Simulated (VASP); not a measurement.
# LaGa3Cu (I4mm) in VASP: a series of runs

Runs on LaGa3Cu. Level: r2SCAN. Tasks: single point.

Everything below comes from runs of VASP 6.6.1. Logs are shortened: lines on timing, memory, paths and dates and some standing lists are left out, and cuts for length are marked.

## 1. The cell of the first run

Symmetry: I4mm, No. 107, tetragonal system. The conventional cell has a = 4.264 Å, b = 4.264 Å, c = 10.568 Å, α = 90.00°, β = 90.00°, γ = 90.00°. Within 4.3 Å of La (site symmetry 4mm) lie 5 Cu at 3.24 to 4.10 Å and 13 Ga at 3.25 to 4.07 Å and 4 La at 4.26 Å. Within 3.3 Å of Cu (site symmetry 4mm) lie 5 Ga at 2.40 to 2.57 Å and 4 La at 3.24 Å. Within 3.5 Å of Ga (site symmetry 2mm) lie 2 Cu at 2.57 Å and 6 Ga at 2.58 to 3.01 Å and 4 La at 3.38 to 3.41 Å. Within 3.3 Å of Ga (site symmetry 4mm) lie 1 Cu at 2.40 Å and 4 Ga at 2.58 Å and 4 La at 3.25 Å.

## 2. Single point, r2SCAN

File POSCAR:

```
LaGa3Cu
1.0
    0.0000000000      4.2636840000      0.0000000000
    4.2636840000      0.0000000000      0.0000000000
    2.1318420000      2.1318420000     -5.2839950000
La Cu Ga
1 1 3
Direct
    0.1276000000      0.1276000000      0.7448000000
    0.5153000000      0.5153000000      0.9694000000
    0.8795800000      0.3795800000      0.2408400000
    0.3795800000      0.8795800000      0.2408400000
    0.7422000000      0.7422000000      0.5156000000
```

File INCAR.step1:

```
PREC = Accurate ; ENCUT = 520
ISMEAR = -1 ; SIGMA = 0.1231
LREAL = F ; LASPH = T
NELM = 80 ; NBANDS = 38
GGA = PE ; ALGO = Normal
EDIFF = 1E-4 ; LWAVE = T
LCHARG = F
```

File INCAR.step2:

```
PREC = Accurate ; ENCUT = 520
EDIFF = 1E-6 ; ISMEAR = -1
SIGMA = 0.1231 ; LREAL = F
LASPH = T ; NELM = 80
ALGO = Normal ; ISIF = 2
LWAVE = F ; LCHARG = F
METAGGA = R2SCAN ; LMIXTAU = T
NBANDS = 38 ; ISTART = 1
```

File KPOINTS:

```
Automatic mesh
0
Gamma
  5 5 5
```

Potentials or basis: VASP PAW PBE potentials, release 64 (La, Cu, Ga_d).

Run with:

```
$ cat potpaw_PBE.64/La/POTCAR potpaw_PBE.64/Cu/POTCAR potpaw_PBE.64/Ga_d/POTCAR > POTCAR
$ cp INCAR.step1 INCAR
$ mpirun -np 1 vasp_std > vasp.out
$ cp INCAR.step2 INCAR
$ mpirun -np 1 vasp_std > vasp.out
```

OUTCAR:

```text
PREC = Accurate
   ENCUT = 520
   EDIFF = 1E-6
   ISMEAR = -1
   LREAL = F
   LASPH = T
   NELM = 80
   ISIF = 2
   METAGGA = R2SCAN
   ISTART = 1

 ion  position               nearest neighbor table
   1  0.128  0.128  0.745-   5 3.25   5 3.25   5 3.25   5 3.25
   2  0.515  0.515  0.969-   5 2.40   4 2.57   3 2.57   4 2.57   3 2.57
   3  0.880  0.380  0.241-   2 2.57   2 2.57   5 2.58   5 2.58
   4  0.380  0.880  0.241-   2 2.57   2 2.57   5 2.58   5 2.58
   5  0.742  0.742  0.516-   2 2.40   3 2.58   4 2.58   3 2.58   4 2.58   1 3.25   1 3.25   1 3.25
                             1 3.25

  LATTYP: Found a body centered tetragonal cell.
 ALAT       =     4.2636840000
 C/A-ratio  =     2.4786053563

  Lattice vectors:

 A1 = (  -2.1318420000,   2.1318420000,   5.2839950000)
 A2 = (   2.1318420000,  -2.1318420000,   5.2839950000)
 A3 = (   2.1318420000,   2.1318420000,  -5.2839950000)

Analysis of symmetry for initial positions (statically):
=====================================================================
 Subroutine PRICEL returns:
 Original cell was already a primitive cell.

 Routine SETGRP: Setting up the symmetry group for a
 body centered tetragonal supercell.

 Subroutine GETGRP returns: Found  8 space group operations
 (whereof  8 operations were pure point group operations)
 out of a pool of 16 trial point group operations.

The static configuration has the point symmetry C_4v.

Analysis of symmetry for dynamics (positions and initial velocities):
=====================================================================
 Subroutine PRICEL returns:
 Original cell was already a primitive cell.

 Routine SETGRP: Setting up the symmetry group for a
 body centered tetragonal supercell.

 Subroutine GETGRP returns: Found  8 space group operations
 (whereof  8 operations were pure point group operations)
 out of a pool of 16 trial point group operations.

The dynamic configuration has the point symmetry C_4v.

 Subroutine INISYM returns: Found  8 space group operations
 (whereof  8 operations are pure point group operations),
 and found     1 'primitive' translations

----------------------------------------------------------------------------------------

                                     Primitive cell

  volume of cell :      96.0578

  direct lattice vectors                    reciprocal lattice vectors
     0.000000000  4.263684000  0.000000000     0.000000000  0.234538957  0.094625373
     4.263684000  0.000000000  0.000000000     0.234538957  0.000000000  0.094625373
     2.131842000  2.131842000 -5.283995000     0.000000000  0.000000000 -0.189250747

  length of vectors
     4.263684000  4.263684000  6.083593000     0.252908054  0.252908054  0.189250747

  position of ions in fractional coordinates (direct lattice)
     0.127600000  0.127600000  0.744800000
     0.515300000  0.515300000  0.969400000
     0.879580000  0.379580000  0.240840000
     0.379580000  0.879580000  0.240840000
     0.742200000  0.742200000  0.515600000

  ion indices of the primitive-cell ions
   primitive index   ion index
                 1           1
                 2           2
                 3           3
                 4           4
                 5           5

----------------------------------------------------------------------------------------

 KPOINTS: Automatic mesh

Automatic generation of k-mesh.
 Grid dimensions read from file:
 generate k-points for:    5    5    5

 Generating k-lattice:

  Cartesian coordinates                     Fractional coordinates (reciprocal lattice)
     0.000000000  0.046907791  0.018925075     0.200000000  0.000000000 -0.000000000
     0.046907791  0.000000000  0.018925075     0.000000000  0.200000000 -0.000000000
     0.000000000  0.000000000 -0.037850149     0.000000000  0.000000000  0.200000000

  Length of vectors
     0.050581611  0.050581611  0.037850149

  Shift w.r.t. Gamma in fractional coordinates (k-lattice)
     0.000000000  0.000000000  0.000000000

 Subroutine IBZKPT returns following result:
 ===========================================

 Found     18 irreducible k-points:

 Following reciprocal coordinates:
            Coordinates               Weight
  0.000000  0.000000  0.000000      1.000000
  0.200000  0.000000 -0.000000      8.000000
  0.400000  0.000000  0.000000      8.000000
  0.200000  0.200000 -0.000000      8.000000
  0.400000  0.200000 -0.000000     16.000000
 -0.400000  0.200000 -0.000000     16.000000
[... 10 lines left out ...]
  0.000000  0.000000  0.400000      2.000000
 -0.200000  0.000000  0.400000      4.000000
   k-points           NKPTS =     18   k-points in BZ     NKDIM =     18   number of bands    NBANDS=     38
   number of dos      NEDOS =    301   number of ions     NIONS =      5
   total plane-waves  NPLWV =  49152
   dimension x,y,z NGX =    32 NGY =   32 NGZ =   48
   dimension x,y,z NGXF=    64 NGYF=   64 NGZF=   96
   ions per type =               1   1   3
   NGX,Y,Z   is equivalent  to a cutoff of  12.48, 12.48, 13.12 a.u.
   NGXF,Y,Z  is equivalent  to a cutoff of  24.95, 24.95, 26.23 a.u.
 SYSTEM =  unknown system
   PREC   = accura    normal or accurate (medium, high low for compatibility)
   ISTART =      1    job   : 0-new  1-cont  2-samecut
   ICHARG =      0    charge: 1-file 2-atom 10-const
   ISPIN  =      1    spin polarized calculation?
   LNONCOLLINEAR =      F non collinear calculations
   LSORBIT =      F    spin-orbit coupling
   LASPH  =      T    aspherical Exc in radial PAW
   ENCUT  =  520.0 eV  38.22 Ry    6.18 a.u.   7.93  7.93 11.31*2*pi/ulx,y,z
   NELM   =     80;   NELMIN=  2; NELMDL=  0     # of ELM steps
   EDIFF  = 0.1E-05   stopping-criterion for ELM
   LREAL  =      F    real-space projection
   EDIFFG = 0.1E-04   stopping-criterion for IOM
   NSW    =      0    number of steps for IOM
   IBRION =     -1    ionic relax: 0-MD 1-quasi-New 2-CG
   NFREE  =      0    steps in history (QN), initial steepest desc. (CG)
   ISIF   =      2    stress and relaxation
   ISYM   =      2    0-nonsym 1-usesym 2-fastsym
   POTIM  = 0.5000    time-step for ionic-motion
   TEBEG  =    0.0;   TEEND  =   0.0 temperature during run
   PSTRESS=    0.0 pullay stress
   NELECT =      61.0000    total number of electrons
   NUPDOWN=      -1.0000    fix difference up-down
   EMIN   =  10.00;   EMAX   =-10.00  energy-range for DOS
   EFERMI =   0.00;   METHOD = LEGACY
   ISMEAR =    -1;   SIGMA  =   0.12  broadening in eV -4-tet -1-fermi 0-gaus
   EFERMI_NEDOS =   21; number of points for ismear=-14 and -15
   IALGO  =     38    algorithm
   IMIX   =      4    mixing-type and parameters
     AMIX     =   0.40;   BMIX     =  1.00
     AMIX_MAG =   1.60;   BMIX_MAG =  1.00
  volume/ion in A,a.u.               =      19.21       129.65
  Fermi-wavevector in a.u.,A,eV,Ry     =   1.407151  2.659129 26.940533  1.980073
  Thomas-Fermi vector in A             =   2.529439
   LORBIT       =      0    0 simple, 1 ext, 2 COOP (PROOUT), +10 PAW based schemes
   METAGGA = R2SCAN    functional components
   LHFCALC =     F    Hartree Fock is set to
   AEXX    =    0.0000 exact exchange contribution
   IVDW    =     0    specifies the selected vdW correction
   LEPSILON=     F    determine dielectric tensor
   LRPA    =     F    only Hartree local field effects (RPA)
 non-spin polarized calculation
  energy-cutoff  :      520.00
  volume of cell :       96.06
 maximum number of plane-waves:      2598
   NGX = 15   NGY = 15   NGZ = 23

 number of electron      61.0000036 magnetization

 Free energy of the ion-electron system (eV)
  ---------------------------------------------------
  ext. energy  EPLUGINS =         0.00000000
  ---------------------------------------------------
  free energy    TOTEN  =       -77.89262836 eV

  energy without entropy =      -77.81787496  energy(sigma->0) =      -77.85525166

 E-fermi :   7.2543     XC(G=0): -12.0943

 val. band max:        7.2522927772   @ k =   0.2000   0.2000  -0.0000
 cond. band min:       7.4111518261   @ k =   0.0000   0.0000   0.0000
 fundamental gap:      0.1588590488
 Fermi energy:         7.2542960070

 k-point     1 :       0.0000    0.0000    0.0000
  band No.  band energies     occupation
      1     -26.5552      2.00000
      2     -10.0160      2.00000
      3      -9.7637      2.00000
      4      -9.7636      2.00000
      5      -8.1549      2.00000
      6      -8.1135      2.00000
[... 30 lines left out ...]
     37       9.8137      0.00000
     38       9.9865      0.00000

 k-point     2 :       0.2000    0.0000   -0.0000
  band No.  band energies     occupation
      1     -26.5495      2.00000
      2     -10.0079      2.00000
      3      -9.8792      2.00000
      4      -9.7578      2.00000
      5      -8.1389      2.00000
      6      -8.1345      2.00000
[... 30 lines left out ...]
     37       9.7943      0.00000
     38       9.9777      0.00000

 k-point     3 :       0.4000    0.0000    0.0000
  band No.  band energies     occupation
      1     -26.5401      2.00000
      2     -10.0592      2.00000
      3      -9.9875      2.00000
      4      -9.7480      2.00000
      5      -8.1231      2.00000
      6      -8.1203      2.00000
[... 30 lines left out ...]
     37       9.7824      0.00000
     38       9.8581      0.00000

 k-point     4 :       0.2000    0.2000   -0.0000
  band No.  band energies     occupation
      1     -26.5438      2.00000
      2     -10.0065      2.00000
      3      -9.8789      2.00000
      4      -9.8498      2.00000
      5      -8.1614      2.00000
      6      -8.1162      2.00000
[... 30 lines left out ...]
     37       9.7294      0.00000
     38       9.9532      0.00000
[... 457 lines left out ...]
      4      -9.8522      2.00000
      5      -8.1679      2.00000
      6      -8.1116      2.00000
[... 30 lines left out ...]
     37       9.7672      0.00000
     38       9.9569      0.00000

 k-point    17 :       0.0000    0.0000    0.4000
  band No.  band energies     occupation
      1     -26.5545      2.00000
      2     -10.0804      2.00000
      3      -9.7567      2.00000
      4      -9.7566      2.00000
      5      -8.1535      2.00000
      6      -8.1398      2.00000
[... 30 lines left out ...]
     37       9.6393      0.00000
     38       9.6975      0.00000

 k-point    18 :      -0.2000    0.0000    0.4000
  band No.  band energies     occupation
      1     -26.5489      2.00000
      2     -10.0576      2.00000
      3      -9.8713      2.00000
      4      -9.7518      2.00000
      5      -8.1531      2.00000
      6      -8.1298      2.00000
[... 30 lines left out ...]
     37       9.6779      0.00000
     38       9.7514      0.00000

------------------------ aborting loop because EDIFF is reached ----------------------------------------

  FORCE on cell =-STRESS in cart. coord.  units (eV):
  Direction    XX          YY          ZZ          XY          YZ          ZX
  --------------------------------------------------------------------------------------
  -------------------------------------------------------------------------------------
  Total       -0.3289939     -0.3289939     -0.3402632      0.0000000      0.0000000     -0.0000000
  in kB       -5.4873930     -5.4873930     -5.6753565      0.0000000      0.0000000     -0.0000000
  external PRESSURE =      -5.5500475 kB  Pullay stress =       0.0000000 kB

 VOLUME and BASIS-vectors are now :
 -----------------------------------------------------------------------------
  energy-cutoff  :      520.00
  volume of cell :       96.06
      direct lattice vectors                 reciprocal lattice vectors
     0.000000000  4.263684000  0.000000000     0.000000000  0.234538957  0.094625373
     4.263684000  0.000000000  0.000000000     0.234538957  0.000000000  0.094625373
     2.131842000  2.131842000 -5.283995000     0.000000000  0.000000000 -0.189250747

 POSITION                                       TOTAL-FORCE (eV/Angst)
 -----------------------------------------------------------------------------------
      2.13184      2.13184     -3.93552         0.000000      0.000000     -0.044246
      4.26368      4.26368     -5.12230         0.000000      0.000000     -0.687457
      2.13184      4.26368     -1.27260        -0.000000     -0.000000      0.654160
      4.26368      2.13184     -1.27260        -0.000000     -0.000000      0.654160
      4.26368      4.26368     -2.72443         0.000000      0.000000     -0.576617
 -----------------------------------------------------------------------------------
    total drift:                                0.001295      0.001295     -0.021153

  FREE ENERGIE OF THE ION-ELECTRON SYSTEM (eV)
  ---------------------------------------------------
  free  energy   TOTEN  =       -77.8926283638 eV

  energy  without entropy=      -77.8178749646  energy(sigma->0) =      -77.85525166
```

Run time: 13 min. Hardware: 1 thread of Intel Xeon 8259CL, shared host; peak memory 0.24 GiB.

What came out:

- Free energy: -77.8926 eV
- Pressure: -0.6 GPa
- Largest force: 0.687 eV/Å
- Band gap on the k mesh: zero (an odd number of electrons rules out a gap without spin polarisation)

Forces in eV/Å, atoms in the order of the input:
```
La   0.000  0.000 -0.044
Cu   0.000  0.000 -0.687
Ga   0.000  0.000  0.654
Ga   0.000  0.000  0.654
Ga   0.000  0.000 -0.577
```

Caveat: the PAW data sets were made with another functional, which shifts forces and pressure a little; spin-orbit coupling is left out, which moves the levels of the heavy elements.

## 3. Single point, r2SCAN

POSCAR is that of step 2.

File INCAR.step1:

```
SYSTEM = LaGa3Cu
ALGO = Normal
EDIFF = 1E-4
ENCUT = 520
GGA = PE
ISMEAR = -1
LASPH = .TRUE.
LCHARG = .FALSE.
LREAL = .FALSE.
LWAVE = .TRUE.
NBANDS = 38
NELM = 100
PREC = Accurate
SIGMA = 0.1231
```

File INCAR.step2:

```
SYSTEM = LaGa3Cu
ALGO = Normal
EDIFF = 1E-6
ENCUT = 520
ISIF = 2
ISMEAR = -1
ISTART = 1
LASPH = .TRUE.
LCHARG = .FALSE.
LMIXTAU = .TRUE.
LREAL = .FALSE.
LWAVE = .FALSE.
METAGGA = R2SCAN
NBANDS = 38
NELM = 100
PREC = Accurate
SIGMA = 0.1231
```

File KPOINTS:

```
k-points
0
G
  5 5 5
  0 0 0
```

Potentials or basis: VASP PAW PBE potentials, release 64 (La, Cu, Ga_d).

Run with:

```
$ cat potpaw_PBE.64/La/POTCAR potpaw_PBE.64/Cu/POTCAR potpaw_PBE.64/Ga_d/POTCAR > POTCAR
$ cp INCAR.step1 INCAR
$ mpirun -np 1 vasp_std > vasp.out
$ cp INCAR.step2 INCAR
$ mpirun -np 1 vasp_std > vasp.out
```

It took 12 min on 1 thread of Intel Xeon 8259CL, shared host; peak memory 0.24 GiB.

The run converged. Its results:

| Quantity | Value |
| --- | --- |
| Free energy | -77.8926 eV |
| Pressure | -0.6 GPa |
| Largest force | 0.687 eV/Å |
| Band gap on the k mesh | zero (an odd number of electrons rules out a gap without spin polarisation) |

Forces in eV/Å, atoms in the order of the input:
```
La   0.000  0.000 -0.044
Cu   0.000  0.000 -0.687
Ga   0.000  0.000  0.654
Ga   0.000  0.000  0.654
Ga   0.000  0.000 -0.577
```

Levels at points of the mesh, in eV from the Fermi level:
```csv
k point,band 27,band 28,band 29,band 30,band 31,band 32,band 33,band 34
"(0.00, 0.00, 0.00)",-2.83,-1.74,-1.73,-1.73,0.16,1.59,1.59,2.38
```

Caveat: the PAW data sets were made with another functional, which shifts forces and pressure a little; spin-orbit coupling is left out, which moves the levels of the heavy elements.
